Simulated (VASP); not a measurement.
# SrTiO$_{3}$ in VASP 6.6.1, single-point calculation

INCAR

```
ENCUT = 520
NSW = 0
SIGMA = 0.02
LREAL = .FALSE.
ISMEAR = -1
LWAVE = .FALSE.
NBANDS = 28
EDIFF = 1E-7
LASPH = .TRUE.
GGA = PE
ISIF = 2
LCHARG = .FALSE.
NELM = 90
PREC = Accurate
IBRION = -1
```

KPOINTS

```
KPOINTS created by Atomic Simulation Environment
0
Gamma
3 3 3
0 0 0
```

POSCAR

```
Sr Ti O
 1.0000000000000000
     7.3828800000000001    0.0000000000000000    0.0000000000000000
     0.0000000000000000    7.3828800000000001    0.0000000000000000
     0.0000000000000000    0.0000000000000000    7.3828800000000001
 Sr  Ti  O
   1   1   3
Cartesian
  0.0000000000000000 -0.0000000000000000  0.0000000000000000
  3.6914400000000001  3.6914400000000001  3.6914400000000001
  3.6914400000000001  3.6914400000000001 -0.0000000000000000
  3.6914400000000001  0.0000000000000000  3.6914400000000001
 -0.0000000000000000  3.6914400000000001  3.6914400000000001
```

The recommended PBE PAW datasets give the neutral cell 40 valence electrons.

Command

```
mpirun -np 1 vasp_std
```

OSZICAR

```
N       E                     dE             d eps       ncg     rms          rms(c)
DAV:   1     0.312649161675E+03    0.31265E+03   -0.16493E+04   256   0.112E+03
DAV:   2     0.290959336408E+02   -0.28355E+03   -0.27408E+03   288   0.278E+02
DAV:   3    -0.354441934834E+02   -0.64540E+02   -0.64165E+02   336   0.115E+02
DAV:   4    -0.385756941313E+02   -0.31315E+01   -0.31233E+01   368   0.253E+01
DAV:   5    -0.386971253847E+02   -0.12143E+00   -0.12141E+00   360   0.372E+00    0.254E+01
DAV:   6    -0.800442954863E+02   -0.41347E+02   -0.48658E+02   288   0.462E+01    0.709E+01
DAV:   7    -0.211034724960E+02    0.58941E+02   -0.22759E+02   288   0.552E+01    0.159E+01
DAV:   8    -0.173310396044E+02    0.37724E+01   -0.11627E+01   264   0.107E+01    0.152E+01
DAV:   9    -0.331683259857E+02   -0.15837E+02   -0.14554E+02   284   0.126E+01    0.552E+01
DAV:  10    -0.247539596412E+02    0.84144E+01   -0.23994E+00   276   0.644E+00    0.517E+01
...
DAV:  65    -0.118911617456E+02    0.34391E-03   -0.13332E-04   240   0.695E-02    0.359E-01
DAV:  66    -0.118910545671E+02    0.10718E-03   -0.53369E-04   296   0.355E-02    0.906E-02
DAV:  67    -0.118912506038E+02   -0.19604E-03   -0.74636E-05   240   0.581E-02    0.147E-01
DAV:  68    -0.118912056500E+02    0.44954E-04   -0.45026E-05   240   0.253E-02    0.297E-02
DAV:  69    -0.118912262136E+02   -0.20564E-04   -0.18946E-05   240   0.159E-02    0.459E-02
DAV:  70    -0.118912267829E+02   -0.56930E-06   -0.29720E-06   216   0.121E-02    0.366E-02
DAV:  71    -0.118912248976E+02    0.18853E-05   -0.51410E-06   268   0.342E-03    0.719E-03
DAV:  72    -0.118912263064E+02   -0.14088E-05   -0.45991E-07   216   0.531E-03    0.478E-03
DAV:  73    -0.118912262738E+02    0.32596E-07   -0.79459E-08   164   0.114E-03
   1 F= -.11891226E+02 E0= -.11873668E+02  d E =-.351162E-01
```

Standard output (part)

```
POSCAR found type information on POSCAR SrTiO
 POSCAR found :  3 types and       5 ions
 LDA part: xc-table for (Slater+PW92), standard interpolation
 POSCAR, INCAR and KPOINTS ok, starting setup
 WAVECAR not read
 entering main loop
```

It converged. Results: gap between bands v and c on the k mesh -0.04 eV (bands overlap: a metal); least direct gap on the k mesh 0.00 eV; pressure -4.3 GPa. Band v is the last that the valence electrons fill when counted band by band, and c is the next.

What is wrong with this input?

Cell typed in bohr. On sound settings PBE gives a gap of 1.85 eV on its mesh and a pressure of 4.7 GPa for the intended cell.

The VASP run behind this (5 atoms in its input) took 4.3 min of wall time on one MPI rank of Intel Xeon Platinum 8488C. The host was shared with other jobs.
